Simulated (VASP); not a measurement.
Method: PBE GGA, VASP's PBE PAW potentials (set 64) (plane waves; VASP 6.6.1).

Input for VASP

INCAR:
```
LMAXMIX = 4
LASPH = .TRUE.   # aspherical one-centre terms
LCHARG = .FALSE.
NELM = 100   # most electronic steps
PREC = Accurate
ALGO = Normal   # blocked Davidson
SIGMA = 0.136   # width (eV)
EDIFF = 1E-6
LREAL = .FALSE.
ISMEAR = -1   # Fermi-Dirac
LWAVE = .FALSE.
ENCUT = 300   # plane-wave cut-off (eV)
SYSTEM = MnSb
LORBIT = 11   # lm-projected
GGA = PE
ISIF = 2   # forces and stress, cell fixed
ISPIN = 2   # spin-polarised
```

File KPOINTS:
```
Automatic mesh
0
Gamma
5 5 4
0 0 0
```

### POSCAR
```
MnSb
5.8028480
  0.7176648432   0.0000000000   0.0000000000
 -0.3588324216   0.6215160211   0.0000000000
  0.0000000000   0.0000000000   1.0000000000
Mn Sb
2 2
Cart
  0.0000000000   0.0000000000   0.0000000000
  0.0000000000   0.0000000000   0.5000000000
  0.3588327804   0.2071717999   0.7500000000
 -0.0000003588   0.4143442212   0.2500000000
```

POTCAR, in this order: Mn_pv Sb (PBE.64 set). Program: vasp_std. The INCAR's line for the spin-polarised start is left out here.

Output

### OUTCAR
```
 ion  position               nearest neighbor table
   1  0.000  0.000  0.000-   3 2.81   4 2.81   3 2.81   4 2.81   3 2.81   4 2.81   2 2.90   2 2.90
  LATTYP: Found a hexagonal cell.
 ALAT       =     4.1645000000
 C/A-ratio  =     1.3934080922
 Subroutine PRICEL returns:
 Original cell was already a primitive cell.
 Subroutine GETGRP returns: Found 24 space group operations
The static configuration has the point symmetry D_3d.
 The point group associated with its full space group is D_6h.
The dynamic configuration has the point symmetry D_3d.
The overall configuration has the point symmetry D_3d.
 Subroutine INISYM returns: Found 24 space group operations
 Subroutine IBZKPT returns following result:
 Found     15 irreducible k-points:

 Following reciprocal coordinates:
            Coordinates               Weight
  0.000000  0.000000  0.000000      1.000000
  0.200000 -0.000000  0.000000      6.000000
  0.400000 -0.000000  0.000000      6.000000
  0.200000  0.200000  0.000000      6.000000
  0.400000  0.200000  0.000000      6.000000
  0.000000  0.000000  0.250000      2.000000
  0.200000 -0.000000  0.250000     12.000000
  0.400000 -0.000000  0.250000     12.000000
  0.200000  0.200000  0.250000     12.000000
  0.400000  0.200000  0.250000     12.000000
  0.000000  0.000000  0.500000      1.000000
  0.200000 -0.000000  0.500000      6.000000
  0.400000 -0.000000  0.500000      6.000000
  0.200000  0.200000  0.500000      6.000000
  0.400000  0.200000  0.500000      6.000000
   k-points           NKPTS =     15   k-points in BZ     NKDIM =     15   number of bands    NBANDS=     26
   number of dos      NEDOS =    301   number of ions     NIONS =      4
   total plane-waves  NPLWV =  20736
   dimension x,y,z NGX =    24 NGY =   24 NGZ =   36
   dimension x,y,z NGXF=    48 NGYF=   48 NGZF=   72
   ions per type =               2   2
   PREC   = accura    normal or accurate (medium, high low for compatibility)
   ISTART =      0    job   : 0-new  1-cont  2-samecut
   ICHARG =      2    charge: 1-file 2-atom 10-const
   ISPIN  =      2    spin polarized calculation?
   LNONCOLLINEAR =      F non collinear calculations
   LSORBIT =      F    spin-orbit coupling
   INIWAV =      1    electr: 0-lowe 1-rand  2-diag
   ENCUT  =  300.0 eV  22.05 Ry    4.70 a.u.   5.88  5.88  8.20*2*pi/ulx,y,z
   NELM   =    100;   NELMIN=  2; NELMDL= -5     # of ELM steps
   EDIFF  = 0.1E-05   stopping-criterion for ELM
   LREAL  =      F    real-space projection
   NLSPLINE    = F    spline interpolate recip. space projectors
   LMAXMIX     =    4 max onsite mixed and CHGCAR
   VOSKOWN=      0    Vosko Wilk Nusair interpolation
   EDIFFG = 0.1E-04   stopping-criterion for IOM
   NSW    =      0    number of steps for IOM
   NBLOCK =      1;   KBLOCK =      1    inner block; outer block
   IBRION =     -1    ionic relax: 0-MD 1-quasi-New 2-CG
   NFREE  =      0    steps in history (QN), initial steepest desc. (CG)
   ISIF   =      2    stress and relaxation
   ISYM   =      2    0-nonsym 1-usesym 2-fastsym
   TEIN   =    0.0    initial temperature
   TEBEG  =    0.0;   TEEND  =   0.0 temperature during run
   SMASS  =  -3.00    Nose mass-parameter (am)
   PSTRESS=    0.0 pullay stress
   NELECT =      36.0000    total number of electrons
   EFERMI =   0.00;   METHOD = LEGACY
   ISMEAR =    -1;   SIGMA  =   0.14  broadening in eV -4-tet -1-fermi 0-gaus
   IALGO  =     38    algorithm
   LDIAG  =      T    sub-space diagonalisation (order eigenvalues)
   IMIX   =      4    mixing-type and parameters
     AMIX     =   0.40;   BMIX     =  1.00
     AMIX_MAG =   1.60;   BMIX_MAG =  1.00
     AMIN     =   0.10
   GGA     = PE    functional components
   VOSKOWN =     0    Vosko Wilk Nusair interpolation
...
```

OSZICAR:
```
       N       E                     dE             d eps       ncg     rms          rms(c)
DAV:   1     0.230275334618E+03    0.23028E+03   -0.15085E+04  1840   0.946E+02
DAV:   2    -0.156667132107E+02   -0.24594E+03   -0.23686E+03  1618   0.306E+02
DAV:   3    -0.279463926106E+02   -0.12280E+02   -0.11983E+02  1916   0.760E+01
DAV:   4    -0.281843443128E+02   -0.23795E+00   -0.23702E+00  1670   0.100E+01
DAV:   5    -0.281886446761E+02   -0.43004E-02   -0.42996E-02  1814   0.160E+00    0.146E+01
DAV:   6    -0.293505626208E+02   -0.11619E+01   -0.30076E+01  1666   0.530E+01    0.202E+01
DAV:   7    -0.262541425683E+02    0.30964E+01   -0.12628E+01  1624   0.376E+01    0.592E+00
DAV:   8    -0.263822873059E+02   -0.12814E+00   -0.73255E-01  1646   0.472E+00    0.267E+00
DAV:   9    -0.263737530227E+02    0.85343E-02   -0.15741E-01  1666   0.313E+00    0.129E+00
DAV:  10    -0.263770281851E+02   -0.32752E-02   -0.13607E-02  1642   0.747E-01    0.712E-01
DAV:  11    -0.263783106069E+02   -0.12824E-02   -0.21218E-03  1748   0.369E-01    0.335E-01
DAV:  12    -0.263786644087E+02   -0.35380E-03   -0.10913E-03  1728   0.272E-01    0.122E-01
DAV:  13    -0.263786644489E+02   -0.40249E-07   -0.17106E-04  1712   0.943E-02    0.696E-02
DAV:  14    -0.263786785571E+02   -0.14108E-04   -0.45422E-05  1640   0.508E-02    0.250E-02
DAV:  15    -0.263786789402E+02   -0.38310E-06   -0.30767E-06  1452   0.160E-02
   1 F= -.26378679E+02 E0= -.26309006E+02  d E =-.139346E+00  mag=     6.7212
```

**OUTCAR**
```
------------------------ aborting loop because EDIFF is reached ----------------------------------------
  FORCE on cell =-STRESS in cart. coord.  units (eV):
  Direction    XX          YY          ZZ          XY          YZ          ZX
  --------------------------------------------------------------------------------------
  Total       -1.9797026     -1.9797028     -2.5779478      0.0000000     -0.0000000      0.0000000
  in kB      -36.3925891    -36.3925933    -47.3900450      0.0000000     -0.0000000      0.0000000
  external PRESSURE =     -40.0584091 kB  Pullay stress =       0.0000000 kB
  volume of cell :       87.16
      direct lattice vectors                 reciprocal lattice vectors
     4.164500000  0.000000000  0.000000000     0.240124865  0.138636147  0.000000000
    -2.082250000  3.606563000  0.000000000     0.000000000  0.277272295  0.000000000
     0.000000000  0.000000000  5.802848000     0.000000000  0.000000000  0.172329174
 POSITION                                       TOTAL-FORCE (eV/Angst)
 -----------------------------------------------------------------------------------
      0.00000      0.00000      0.00000         0.000000      0.000000     -0.000000
      0.00000      0.00000      2.90142         0.000000      0.000000     -0.000000
      2.08225      1.20219      4.35214         0.000000     -0.000000     -0.000000
     -0.00000      2.40438      1.45071        -0.000000      0.000000      0.000000
 -----------------------------------------------------------------------------------
    total drift:                                0.000000     -0.000000      0.000000
  FREE ENERGIE OF THE ION-ELECTRON SYSTEM (eV)
  ---------------------------------------------------
  free  energy   TOTEN  =       -26.3786789402 eV

  energy  without entropy=      -26.2393324978  energy(sigma->0) =      -26.30900572

 total charge

# of ion       s       p       d       tot
------------------------------------------
    1        0.271   6.204   5.025  11.499
    2        0.271   6.204   5.025  11.499
    3        1.144   1.257   0.040   2.440
    4        1.144   1.257   0.040   2.440
--------------------------------------------------
tot          2.830  14.921  10.129  27.879

 magnetization (x)

# of ion       s       p       d       tot
------------------------------------------
    1        0.036   0.025   3.352   3.414
    2        0.036   0.025   3.352   3.414
    3        0.012  -0.149   0.005  -0.131
    4        0.012  -0.149   0.005  -0.131
--------------------------------------------------
tot          0.097  -0.247   6.715   6.565
```
(Selected blocks of OUTCAR.)

At this cut-off the stress carries a Pulay error, which pulls relaxed volumes low. The run has a spin-polarised start. Other spin orders were not tried in this run.

The structure comes from a computed database's MnSb entry (P6_3/mmc); how it stands against other phases isn't given here. The cell was not relaxed at this level. The k-mesh is coarse (spacing up to 0.35 per Å, 2π included), so the numbers may not be converged in it.
